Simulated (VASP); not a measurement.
# Driving VASP from ASE on CuPd (Skaergaardite), part 2 of 3

Do ASE scripts that read CuPd (Skaergaardite) from different structure formats give one answer, and do several routes find one equilibrium volume? All runs use PBEsol. Left out of this account: 1 further run (self-consistent run: a reference on another mesh). The start is a cell from a database of measured crystal structures.

VASP 6.6.1; PBEsol; plane waves and PAW (Cu, Pd).

So far. Step 3 (Self-consistent run (PBEsol, through ASE), try 2): The energy lies -1.60 meV an atom from the first script, on another mesh.

The database entry behind the starting cell differs from later determinations by our own check (about 0.35 % long), so it need not match the best structure at ambient conditions.

**4. Full relaxation (PBEsol, through ASE)**

The start need not lie at this functional's minimum. ISIF = 3 frees volume, shape and positions, and EDIFFG sets the threshold on forces and stress at which the search stops.

Input file run.py:

```python
import numpy as np
from ase.calculators.vasp import Vasp
from ase.io import read

atoms = read('CuPd.cif')

calc = Vasp(
    xc='pbesol',
    pp='PBE',
    prec='Accurate',
    encut=400,
    ediff=1e-06,
    nelm=100,
    ismear=-1,
    sigma=0.05,
    lreal=False,
    algo='Normal',
    nbands=16,
    lasph=True,
    lorbit=11,
    lwave=False,
    lcharg=False,
    kpar=2,
    ibrion=2,
    nsw=60,
    isif=3,
    ediffg=-0.01,
    pp_version='64',
    setups={'Cu': '', 'Pd': ''},
    kpts=(13, 13, 13),
    gamma=True,
    txt='vasp.out',
)
atoms.calc = calc

print("energy (eV):", round(atoms.get_potential_energy(), 6))
print("Fermi level (eV):", round(calc.get_fermi_level(), 4))
print("forces (eV/A):")
print(np.round(atoms.get_forces(), 4))
print("stress (GPa, Voigt, tension positive):", np.round(atoms.get_stress() * 160.21766, 3))
print("cell (A, degrees):", np.round(atoms.cell.cellpar(), 4))
print("volume (A^3):", round(atoms.get_volume(), 4))
print("positions:")
print(np.round(atoms.get_scaled_positions(), 5))
```

Input file CuPd.cif:

```cif
data_CuPd
_cell_length_a 2.98800000
_cell_length_b 2.98800000
_cell_length_c 2.98800000
_cell_angle_alpha 90.00000000
_cell_angle_beta 90.00000000
_cell_angle_gamma 90.00000000
_space_group_name_H-M_alt 'P1'
_space_group_name_Hall 'P 1'
_space_group_IT_number 1
loop_
_space_group_symop_operation_xyz
'x,y,z'
loop_
_atom_site_label
_atom_site_type_symbol
_atom_site_symmetry_multiplicity
_atom_site_Wyckoff_symbol
_atom_site_fract_x
_atom_site_fract_y
_atom_site_fract_z
_atom_site_occupancy
Cu1 Cu 1 a 0.0000000000 0.0000000000 0.0000000000 1
Pd1 Pd 1 a 0.5000000000 0.5000000000 0.5000000000 1
```

The projector-augmented-wave data sets are Cu and Pd (PBE family, release 64).

The run is started by

```console
export ASE_VASP_COMMAND="mpirun -np 2 vasp_std"
python run.py
```

Log:

```text
energy (eV): -10.495111
Fermi level (eV): 8.5788
forces (eV/A):
[[ 0.  0.  0.]
 [-0. -0.  0.]]
stress (GPa, Voigt, tension positive): [ 0.058  0.058  0.058  0.    -0.     0.   ]
cell (A, degrees): [ 2.9604  2.9604  2.9604 90.     90.     90.    ]
volume (A^3): 25.9456
positions:
[[0.  0.  0. ]
 [0.5 0.5 0.5]]
```

Elapsed: 18 s, on 2 MPI ranks of Intel Xeon 6975P-C (Granite Rapids), shared host; peak memory 0.28 GiB.

The INCAR that ASE wrote:

```
ENCUT = 400.000000
SIGMA = 0.050000
EDIFF = 1.00e-06
EDIFFG = -1.00e-02
ALGO = Normal
GGA = PS
PREC = Accurate
IBRION = 2
ISIF = 3
ISMEAR = -1
KPAR = 2
LORBIT = 11
NBANDS = 16
NELM = 100
NSW = 60
LASPH = .TRUE.
LCHARG = .FALSE.
LWAVE = .FALSE.
LREAL = .FALSE.
```

The KPOINTS that ASE wrote:

```
KPOINTS created by Atomic Simulation Environment
0
Gamma
13 13 13
0 0 0
```

VASP's own log, vasp.out:

```text
[... set-up lines as in an earlier step ...]
 entering main loop
       N       E                     dE             d eps       ncg     rms          rms(c)
[... 14 cycles as in an earlier step ...]
   1 F= -.10489892E+02 E0= -.10483489E+02  d E =-.104899E+02
 curvature:   0.00 expect dE= 0.000E+00 dE for cont linesearch  0.000E+00
 trial: gam= 0.00000 g(F)=  0.000E+00 g(S)=  0.470E-01 ort = 0.000E+00 (trialstep = 0.100E+01)
 search vector abs. value=  0.470E-01
 bond charge predicted
       N       E                     dE             d eps       ncg     rms          rms(c)
DAV:   1    -0.118167540258E+02   -0.13269E+01   -0.16423E+01  2768   0.921E+01    0.978E+00
DAV:   2    -0.111879217408E+02    0.62883E+00   -0.10192E+01  2752   0.114E+02    0.559E+00
DAV:   3    -0.105872813360E+02    0.60064E+00   -0.31501E+00  3312   0.902E+01    0.297E+00
DAV:   4    -0.104944833796E+02    0.92798E-01   -0.30102E-01  4088   0.199E+01    0.851E-01
DAV:   5    -0.104890919969E+02    0.53914E-02   -0.48424E-02  3560   0.254E+00    0.399E-01
DAV:   6    -0.104866886603E+02    0.24033E-02   -0.11430E-02  3520   0.281E+00    0.752E-02
DAV:   7    -0.104866427678E+02    0.45893E-04   -0.27849E-04  3968   0.207E-01    0.394E-02
DAV:   8    -0.104866150509E+02    0.27717E-04   -0.37493E-05  3752   0.266E-01    0.345E-03
DAV:   9    -0.104866148622E+02    0.18866E-06   -0.32665E-06  2848   0.236E-02
   2 F= -.10486615E+02 E0= -.10480240E+02  d E =0.327696E-02
 trial-energy change:    0.003277  1 .order    0.004627   -0.046983    0.056236
 step:   0.4747(harm=  0.4552)  dis= 0.00000  next Energy=   -10.501189 (dE=-0.113E-01)
 bond charge predicted
       N       E                     dE             d eps       ncg     rms          rms(c)
DAV:   1    -0.108548978714E+02   -0.36828E+00   -0.45804E+00  2736   0.518E+01    0.467E+00
DAV:   2    -0.106070301105E+02    0.24787E+00   -0.18537E+00  2760   0.537E+01    0.227E+00
DAV:   3    -0.105487055740E+02    0.58325E-01   -0.93361E-01  2792   0.408E+01    0.201E+00
DAV:   4    -0.105061899510E+02    0.42516E-01   -0.87080E-02  3496   0.143E+01    0.660E-01
DAV:   5    -0.105014251035E+02    0.47648E-02   -0.77318E-03  4184   0.317E+00    0.461E-02
DAV:   6    -0.105015032218E+02   -0.78118E-04   -0.65250E-04  3128   0.264E-01    0.261E-02
DAV:   7    -0.105015013072E+02    0.19146E-05   -0.14743E-05  3880   0.128E-01    0.915E-03
DAV:   8    -0.105015010947E+02    0.21247E-06   -0.75792E-07  2200   0.241E-02
   3 F= -.10501501E+02 E0= -.10495111E+02  d E =-.116093E-01
 curvature:  -0.23 expect dE=-0.146E-05 dE for cont linesearch -0.146E-05
 trial: gam=-0.01155 g(F)=  0.688E-66 g(S)=  0.642E-05 ort = 0.549E-03 (trialstep = 0.895E+00)
 search vector abs. value=  0.976E-09
 reached required accuracy - stopping structural energy minimisation
```

Parts of OUTCAR (step 4):

```text
The static configuration has the point symmetry O_h .

 Found     84 irreducible k-points:

   NELECT =      21.0000    total number of electrons

 E-fermi :   8.5788

 k-point     1 :       0.0000    0.0000    0.0000
  band No.  band energies     occupation
    ...
      7       7.4530      2.00000
      8       7.4530      2.00000
      9       8.4691      1.79915
     10       8.4691      1.79915
     11       8.4691      1.79915
     12      17.6103      0.00000
     13      17.6103      0.00000
     14      17.6103      0.00000
     15      24.8424      0.00000
     16      24.8424      0.00000

 k-point     2 :       0.0769    0.0000    0.0000
  band No.  band energies     occupation
    ...
      7       7.4038      2.00000
      8       7.4724      2.00000
      9       8.3571      1.97651
     10       8.3571      1.97651
     11       8.4350      1.89335
     12      16.9026      0.00000
     13      17.8531      0.00000
     14      17.8531      0.00000
     15      24.7502      0.00000
     16      25.1362      0.00000

  Total       -0.0094164     -0.0094164     -0.0094164     -0.0000000     -0.0000000      0.0000000
  in kB       -0.5814727     -0.5814727     -0.5814727     -0.0000000     -0.0000000      0.0000000
  external PRESSURE =      -0.5814727 kB  Pullay stress =       0.0000000 kB

  energy-cutoff  :      400.00
  volume of cell :       25.95
      direct lattice vectors                 reciprocal lattice vectors
     2.960429331  0.000000000  0.000000000     0.337788843  0.000000000 -0.000000000
    -0.000000000  2.960429331  0.000000000     0.000000000  0.337788843 -0.000000000
     0.000000000  0.000000000  2.960429331    -0.000000000 -0.000000000  0.337788843

 POSITION                                       TOTAL-FORCE (eV/Angst)
 -----------------------------------------------------------------------------------
      0.00000      0.00000      0.00000         0.000000      0.000000      0.000000
      1.48021      1.48021      1.48021        -0.000000     -0.000000      0.000000
 -----------------------------------------------------------------------------------
    total drift:                               -0.000000      0.000000      0.000000

  FREE ENERGIE OF THE ION-ELECTRON SYSTEM (eV)
  ---------------------------------------------------
  free  energy   TOTEN  =       -10.5015010947 eV

  energy  without entropy=      -10.4887210427  energy(sigma->0) =      -10.49511107

 reached required accuracy - stopping structural energy minimisation

 total charge
# of ion       s       p       d       tot
------------------------------------------
    1        0.454   0.370   9.184  10.008
    2        0.475   0.498   8.570   9.543
--------------------------------------------------
tot          0.930   0.868  17.753  19.551

[... 7 parts as in an earlier step ...]

[... 5 further parts left out ...]
```

The run keeps the 48 symmetry operations of its start, so it cannot find a distortion of lower symmetry.

Relaxation path:

| step | energy less that of the first step (eV) | largest force (eV/Å) | pressure (GPa) | volume (Å³) |
| --- | --- | --- | --- | --- |
| 1 | 0.0000 | 0.0000 | -4.84 | 26.68 |
| 2 | 0.0033 | 0.0000 | 6.14 | 25.15 |
| 3 | -0.0116 | 0.0000 | -0.06 | 25.95 |

| conventional cell, symmetrised | before | after | change |
| --- | --- | --- | --- |
| a (Å) | 2.988 | 2.960 | -0.9 % |
| b (Å) | 2.988 | 2.960 | -0.9 % |
| c (Å) | 2.988 | 2.960 | -0.9 % |
| volume (Å³/atom) | 13.34 | 12.97 | -2.7 % |

The relaxed structure:

```cif
data_structure
_symmetry_space_group_name_H-M 'P 1'
_symmetry_Int_Tables_number 1
_cell_length_a 2.9604
_cell_length_b 2.9604
_cell_length_c 2.9604
_cell_angle_alpha 90.000
_cell_angle_beta 90.000
_cell_angle_gamma 90.000
_cell_volume 25.95
loop_
_atom_site_label
_atom_site_type_symbol
_atom_site_fract_x
_atom_site_fract_y
_atom_site_fract_z
_atom_site_occupancy
Cu1 Cu 0.00000 0.00000 0.00000 1
Pd2 Pd 0.50000 0.50000 0.50000 1
```

Numbers from this step:

```
irreducible k-points            : 84
free energy (TOTEN)             : -10.50 eV
energy at zero smearing         : -10.50 eV
Fermi energy                    : 8.579 eV
pressure                        : -0.05815 GPa
SCF cycles over all ionic steps : 31
```

It ends with forces that vanish by symmetry and a pressure of -0.06 GPa.

**5. Energy against volume, from ASE (PBEsol)**

An ASE loop scales the volume and fits the energies, which gives the bulk modulus from energies alone.

Input file run.py:

```python
import numpy as np
from ase.calculators.vasp import Vasp
from ase.io import read
from ase.eos import EquationOfState
from ase.units import GPa

atoms = read('structure.vasp')

calc = Vasp(
    xc='pbesol',
    pp='PBE',
    prec='Accurate',
    encut=400,
    ediff=1e-06,
    nelm=100,
    ismear=-1,
    sigma=0.05,
    lreal=False,
    algo='Normal',
    nbands=16,
    lasph=True,
    lorbit=11,
    lwave=False,
    lcharg=False,
    kpar=2,
    isif=2,
    pp_version='64',
    setups={'Cu': '', 'Pd': ''},
    kpts=(13, 13, 13),
    gamma=True,
    txt='vasp.out',
)
atoms.calc = calc

cell, volumes, energies = atoms.get_cell(), [], []
for x in [0.94, 0.96, 0.98, 1.0, 1.02, 1.04, 1.06]:
    atoms.set_cell(cell * x ** (1 / 3), scale_atoms=True)
    volumes.append(atoms.get_volume())
    energies.append(atoms.get_potential_energy())
    print(f"{x:.2f}  V = {volumes[-1]:.4f} A^3  E = {energies[-1]:.6f} eV")
v0, e0, b0 = EquationOfState(volumes, energies, eos="birchmurnaghan").fit()
print(f"V0 = {v0:.4f} A^3  E0 = {e0:.6f} eV  B0 = {b0 / GPa:.2f} GPa")
```

Input file structure.vasp:

```
CuPd
1.0
    2.9880000000      0.0000000000      0.0000000000
    0.0000000000      2.9880000000      0.0000000000
    0.0000000000      0.0000000000      2.9880000000
Cu Pd
1 1
Direct
    0.0000000000      0.0000000000      0.0000000000
    0.5000000000      0.5000000000      0.5000000000
```

Log:

```text
0.94  V = 25.0767 A^3  E = -10.470575 eV
0.96  V = 25.6102 A^3  E = -10.488104 eV
0.98  V = 26.1437 A^3  E = -10.491878 eV
1.00  V = 26.6773 A^3  E = -10.483489 eV
1.02  V = 27.2108 A^3  E = -10.464390 eV
1.04  V = 27.7444 A^3  E = -10.435900 eV
1.06  V = 28.2779 A^3  E = -10.399158 eV
V0 = 26.0318 A^3  E0 = -10.492143 eV  B0 = 182.53 GPa
```

Run time: 49 s. Hardware: 2 MPI ranks; peak memory 0.27 GiB.

The INCAR that ASE wrote:

```
ENCUT = 400.000000
SIGMA = 0.050000
EDIFF = 1.00e-06
ALGO = Normal
GGA = PS
PREC = Accurate
ISIF = 2
ISMEAR = -1
KPAR = 2
LORBIT = 11
NBANDS = 16
NELM = 100
LASPH = .TRUE.
LCHARG = .FALSE.
LWAVE = .FALSE.
LREAL = .FALSE.
```

ASE turned this into the KPOINTS:

```
KPOINTS created by Atomic Simulation Environment
0
Gamma
13 13 13
0 0 0
```

VASP's own log, vasp.out (the last of its runs):

```text
[banner, memory and clock lines left out]
running    2 mpi-ranks, on    1 nodes
 distrk:  each k-point on    1 cores,    2 groups
 distr:  one band on    1 cores,    1 groups

 POSCAR found type information on POSCAR CuPd
 POSCAR found :  2 types and       2 ions
 [... a notice as in an earlier step ...]

 LDA part: xc-table for (Slater+PW92), standard interpolation
 POSCAR, INCAR and KPOINTS ok, starting setup
 FFT: planning ... GRIDC
 FFT: planning ... GRID_SOFT
 FFT: planning ... GRID
 WAVECAR not read
 WARNING: random wavefunctions but no delay for mixing, default for NELMDL
 entering main loop
       N       E                     dE             d eps       ncg     rms          rms(c)
DAV:   1     0.949018580902E+02    0.94902E+02   -0.89531E+03  2880   0.149E+03
DAV:   2    -0.952007683105E+01   -0.10442E+03   -0.98108E+02  2776   0.261E+02
DAV:   3    -0.119666130646E+02   -0.24465E+01   -0.24169E+01  3384   0.497E+01
DAV:   4    -0.120029417072E+02   -0.36329E-01   -0.36319E-01  3200   0.489E+00
DAV:   5    -0.120045643338E+02   -0.16226E-02   -0.16226E-02  4056   0.109E+00    0.129E+01
DAV:   6    -0.135713046573E+02   -0.15667E+01   -0.33971E+01  2712   0.195E+02    0.113E+01
DAV:   7    -0.104790950028E+02    0.30922E+01   -0.68969E+00  3376   0.904E+01    0.253E+00
DAV:   8    -0.104109502964E+02    0.68145E-01   -0.51085E-01  3464   0.188E+01    0.136E+00
DAV:   9    -0.104119795463E+02   -0.10292E-02   -0.35782E-02  3920   0.630E+00    0.726E-01
DAV:  10    -0.104060275020E+02    0.59520E-02   -0.34291E-02  3168   0.847E+00    0.197E-01
DAV:  11    -0.104056650728E+02    0.36243E-03   -0.16183E-03  4032   0.127E+00    0.726E-02
DAV:  12    -0.104056225934E+02    0.42479E-04   -0.74789E-05  4160   0.267E-01    0.493E-02
DAV:  13    -0.104055919951E+02    0.30598E-04   -0.75976E-05  3320   0.408E-01    0.605E-03
DAV:  14    -0.104055924596E+02   -0.46452E-06   -0.73326E-06  3800   0.315E-02
   1 F= -.10405592E+02 E0= -.10399158E+02  d E =-.128689E-01
```

From OUTCAR (step 5):

```text
   ENCUT  =  400.0 eV  29.40 Ry    5.42 a.u.   4.97  4.97  4.97*2*pi/ulx,y,z

   NELECT =      21.0000    total number of electrons

 E-fermi :   7.3547

 k-point     1 :       0.0000    0.0000    0.0000
  band No.  band energies     occupation
    ...
      7       6.3524      2.00000
      8       6.3524      2.00000
      9       7.2357      1.83046
     10       7.2357      1.83046
     11       7.2357      1.83046
     12      16.0366      0.00000
     13      16.0366      0.00000
     14      16.0366      0.00000
     15      22.7973      0.00000
     16      22.7973      0.00000

  Total       -2.2594653     -2.2594653     -2.2594653      0.0000000     -0.0000000      0.0000000
  in kB     -128.0172872   -128.0172872   -128.0172872      0.0000000     -0.0000000      0.0000000
  external PRESSURE =    -128.0172872 kB  Pullay stress =       0.0000000 kB

 POSITION                                       TOTAL-FORCE (eV/Angst)
 -----------------------------------------------------------------------------------
      0.00000      0.00000      0.00000         0.000000      0.000000      0.000000
      1.52330      1.52330      1.52330         0.000000      0.000000      0.000000
 -----------------------------------------------------------------------------------
    total drift:                               -0.000000      0.000000      0.000000

  FREE ENERGIE OF THE ION-ELECTRON SYSTEM (eV)
  ---------------------------------------------------
  free  energy   TOTEN  =       -10.4055924596 eV

  energy  without entropy=      -10.3927235309  energy(sigma->0) =      -10.39915800

[... 4 parts as in an earlier step ...]

[... 12 further parts left out ...]
```

Numbers from this step:

- bulk modulus: 182.5 GPa
- equilibrium volume of the fit: 13.02 Å³/atom

The fitted volume lies +0.33 % from the relaxed one.

**6. BFGS in ASE (PBEsol)**

Here ASE drives the relaxation and calls VASP for forces and stress at each step.

Input file run.py:

```python
import numpy as np
from ase.calculators.vasp import Vasp
from ase import Atoms
from ase.optimize import BFGS
from ase.filters import FrechetCellFilter

atoms = Atoms(['Cu', 'Pd'],
              cell=[[2.988, 0.0, 0.0], [0.0, 2.988, 0.0], [0.0, 0.0, 2.988]],
              scaled_positions=[[0.0, 0.0, 0.0], [0.5, 0.5, 0.5]],
              pbc=True)

calc = Vasp(
    xc='pbesol',
    pp='PBE',
    prec='Accurate',
    encut=400,
    ediff=1e-06,
    nelm=100,
    ismear=-1,
    sigma=0.05,
    lreal=False,
    algo='Normal',
    nbands=16,
    lasph=True,
    lorbit=11,
    lwave=False,
    lcharg=False,
    kpar=2,
    isif=2,
    pp_version='64',
    setups={'Cu': '', 'Pd': ''},
    kpts=(13, 13, 13),
    gamma=True,
    txt='vasp.out',
)
atoms.calc = calc

BFGS(FrechetCellFilter(atoms)).run(fmax=0.02, steps=30)
print("cell (A, degrees):", np.round(atoms.cell.cellpar(), 4))
print("volume (A^3):", round(atoms.get_volume(), 4))
print("energy (eV):", round(atoms.get_potential_energy(), 6))
print("Fermi level (eV):", round(calc.get_fermi_level(), 4))
print("forces (eV/A):")
print(np.round(atoms.get_forces(), 4))
print("stress (GPa, Voigt, tension positive):", np.round(atoms.get_stress() * 160.21766, 3))
```

Log:

```text
Step     Time          Energy          fmax
BFGS:    0 --:--:--      -10.489892        0.402883
BFGS:    1 --:--:--      -10.494991        0.278910
BFGS:    2 --:--:--      -10.498408        0.008350
cell (A, degrees): [ 2.9602  2.9602  2.9602 90.     90.     90.    ]
volume (A^3): 25.9392
energy (eV): -10.492017
Fermi level (eV): 8.5823
forces (eV/A):
[[0. 0. 0.]
 [0. 0. 0.]]
stress (GPa, Voigt, tension positive): [-0.103 -0.103 -0.103  0.    -0.    -0.   ]
```

Wall time 18 s (2 MPI ranks); peak memory 0.26 GiB.

ASE turned this into the INCAR:

```
ENCUT = 400.000000
SIGMA = 0.050000
EDIFF = 1.00e-06
ALGO = Normal
GGA = PS
PREC = Accurate
ISIF = 2
ISMEAR = -1
KPAR = 2
LORBIT = 11
NBANDS = 16
NELM = 100
LASPH = .TRUE.
LCHARG = .FALSE.
LWAVE = .FALSE.
LREAL = .FALSE.
```

The KPOINTS that ASE wrote:

```
KPOINTS created by Atomic Simulation Environment
0
Gamma
13 13 13
0 0 0
```

VASP's own log, vasp.out (the last of its runs):

```text
[... set-up lines as in an earlier step ...]
 entering main loop
       N       E                     dE             d eps       ncg     rms          rms(c)
DAV:   1     0.917605665070E+02    0.91761E+02   -0.89570E+03  2888   0.152E+03
DAV:   2    -0.967719019918E+01   -0.10144E+03   -0.95885E+02  2768   0.263E+02
DAV:   3    -0.120664022064E+02   -0.23892E+01   -0.23582E+01  3312   0.494E+01
DAV:   4    -0.121049530324E+02   -0.38551E-01   -0.38536E-01  3248   0.504E+00
DAV:   5    -0.121063993753E+02   -0.14463E-02   -0.14463E-02  4024   0.101E+00    0.138E+01
DAV:   6    -0.130581199432E+02   -0.95172E+00   -0.28666E+01  2688   0.185E+02    0.104E+01
DAV:   7    -0.105340944300E+02    0.25240E+01   -0.61777E+00  3376   0.998E+01    0.249E+00
DAV:   8    -0.105076705183E+02    0.26424E-01   -0.36296E-01  3600   0.111E+01    0.177E+00
DAV:   9    -0.105002112930E+02    0.74592E-02   -0.72095E-03  3776   0.115E+00    0.389E-01
DAV:  10    -0.104986096905E+02    0.16016E-02   -0.10602E-02  3016   0.479E+00    0.128E-01
DAV:  11    -0.104984559648E+02    0.15373E-03   -0.59369E-04  4184   0.762E-01    0.573E-02
DAV:  12    -0.104984099268E+02    0.46038E-04   -0.89848E-05  3360   0.443E-01    0.142E-02
DAV:  13    -0.104984082384E+02    0.16884E-05   -0.17900E-05  4272   0.116E-01    0.283E-03
DAV:  14    -0.104984082093E+02    0.29122E-07   -0.18003E-07  1704   0.766E-03
   1 F= -.10498408E+02 E0= -.10492017E+02  d E =-.127826E-01
```

[end of part 2 of 3]

[Lines on the potential files, build, host, timing and source positions are cut from VASP's logs without a mark.]

[Logs are printed without paths, hosts, clocks, repeated set-up lines and the standing remarks that a program may print on its own settings, such as how far it seeks lower states.]

[Hosts, paths, dates, database ids (printed as entryN), source tags and the programs' standing remarks are cut or masked in the printed files.]

[A measured line is paired with the nearest computed mode of its activity, which favours agreement.]

[In band tables of VASP the shares of atoms and orbitals are scaled to a sum of 1 inside the atoms' spheres.]
